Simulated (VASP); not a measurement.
VASP ran on this input.

POSCAR:
```
NiTe2
1
    3.8674100000     0.0000000000     0.0000000000
   -1.9337050000     3.3492750000     0.0000000000
    0.0000000000     0.0000000000     5.3618500000
Ni Te
1 2
Direct
  0.0000000000   0.0000000000   0.0000000000
  0.3333330000   0.6666670000   0.2419200000
  0.6666670000   0.3333330000   0.7580800000
```

**KPOINTS**
```
Automatic mesh
0
Gamma
7 7 5
0 0 0
```

INCAR:
```
SYSTEM = NiTe2
PREC = Accurate
ENCUT = 400
EDIFF = 1E-6
NELM = 100
ALGO = Normal
LREAL = .FALSE.
LASPH = .TRUE.
ISMEAR = 1
SIGMA = 0.1
LMAXMIX = 4
LWAVE = .FALSE.
LCHARG = .FALSE.
ISIF = 2
METAGGA = R2SCAN
LEPSILON = .TRUE.
```

POTCAR, in this order: Ni Te (PBE.64 set). Program: vasp_std.

Output of the run:

### standard output
```
 POSCAR found type information on POSCAR NiTe
 POSCAR found :  2 types and       3 ions
 Reading from existing POTCAR
 Reading from existing POTCAR

 -----------------------------------------------------------------------------
|                                                                             |
|               ----> ADVICE to this user running VASP <----                  |
|                                                                             |
|     You enforced a specific xc type in the INCAR file but a different       |
|     type was found in the POTCAR file.                                      |
|     I HOPE YOU KNOW WHAT YOU ARE DOING!                                     |
|                                                                             |
 -----------------------------------------------------------------------------

 LDA part: xc-table for (None), standard interpolation
 POSCAR, INCAR and KPOINTS ok, starting setup
 WAVECAR not read
 entering main loop
       N       E                     dE             d eps       ncg     rms          rms(c)
DAV:   1     0.480720417563E+02    0.48072E+02   -0.80667E+03   976   0.112E+03
DAV:   2    -0.615001432960E+02   -0.10957E+03   -0.10688E+03  1079   0.241E+02
DAV:   3    -0.675066611377E+02   -0.60065E+01   -0.58529E+01  1170   0.623E+01
DAV:   4    -0.676248841678E+02   -0.11822E+00   -0.11817E+00  1238   0.912E+00
DAV:   5    -0.676273872206E+02   -0.25031E-02   -0.25030E-02  1227   0.126E+00    0.137E+01
DAV:   6    -0.684024274749E+02   -0.77504E+00   -0.43297E+01   981   0.139E+02    0.219E+01
DAV:   7    -0.636039186385E+02    0.47985E+01   -0.83126E+00  1184   0.778E+01    0.671E+00
DAV:   8    -0.636064139161E+02   -0.24953E-02   -0.35649E+00  1190   0.371E+01    0.515E+00
DAV:   9    -0.634852515030E+02    0.12116E+00   -0.66819E-01  1233   0.145E+01    0.145E+00
DAV:  10    -0.634837804075E+02    0.14711E-02   -0.50938E-02  1402   0.320E+00    0.813E-01
DAV:  11    -0.634846795727E+02   -0.89917E-03   -0.52639E-03  1313   0.684E-01    0.223E-01
DAV:  12    -0.634847357225E+02   -0.56150E-04   -0.28742E-04  1356   0.280E-01    0.114E-01
DAV:  13    -0.634846915404E+02    0.44182E-04   -0.40777E-04  1136   0.432E-01    0.486E-02
DAV:  14    -0.634846848748E+02    0.66656E-05   -0.49475E-05  1100   0.160E-01    0.163E-02
DAV:  15    -0.634846846139E+02    0.26090E-06   -0.30727E-06   856   0.263E-02
   1 F= -.63484685E+02 E0= -.63484625E+02  d E =-.178193E-03

 -----------------------------------------------------------------------------
|                                                                             |
|     EEEEEEE  RRRRRR   RRRRRR   OOOOOOO  RRRRRR      ###     ###     ###     |
|     E        R     R  R     R  O     O  R     R     ###     ###     ###     |
|     E        R     R  R     R  O     O  R     R     ###     ###     ###     |
|     EEEEE    RRRRRR   RRRRRR   O     O  RRRRRR       #       #       #      |
|     E        R   R    R   R    O     O  R   R                               |
|     E        R    R   R    R   O     O  R    R      ###     ###     ###     |
|     EEEEEEE  R     R  R     R  OOOOOOO  R     R     ###     ###     ###     |
|                                                                             |
|     You have switched on METAGGA and linear-response routines. This         |
|     combination is currently not supported. If you have selected            |
|     LEPSILON=.TRUE., you can try using LCALCEPS=.TRUE. instead. In all      |
|     other cases, VASP will stop. SOOO sorry...                              |
|                                                                             |
|       ---->  I REFUSE TO CONTINUE WITH THIS SICK JOB ... BYE!!! <----       |
|                                                                             |
 -----------------------------------------------------------------------------
```

Question: From input and log, find the fault in this run and mend it.

Answer: The cause: LEPSILON was set with a meta-GGA. VASP stops with an error: You have switched on METAGGA and linear-response routines. This combination is currently not supported. If you have selected LEPSILON=.TRUE., you can try using LCALCEPS=.TRUE. instead. In all other cases, VASP will stop. SOOO sorry... ----> I REFUSE TO CONTINUE WITH THIS SICK JOB ... BYE!!! <---- To mend it, use a GGA with LEPSILON, or finite fields (LCALCEPS) with the meta-GGA. The plain static run on this cell (PBE GGA, plane waves, VASP's PBE PAW potentials (set 64)) converges, and its OSZICAR ends with
```
   1 F= -.12436816E+02 E0= -.12437157E+02  d E =0.102249E-02
```

The structure comes from a computed database's NiTe2 entry (P-3m1); how it stands against other phases isn't given here. The cell was not relaxed at this level. The run is not spin-polarised, so no magnetic state was tried.
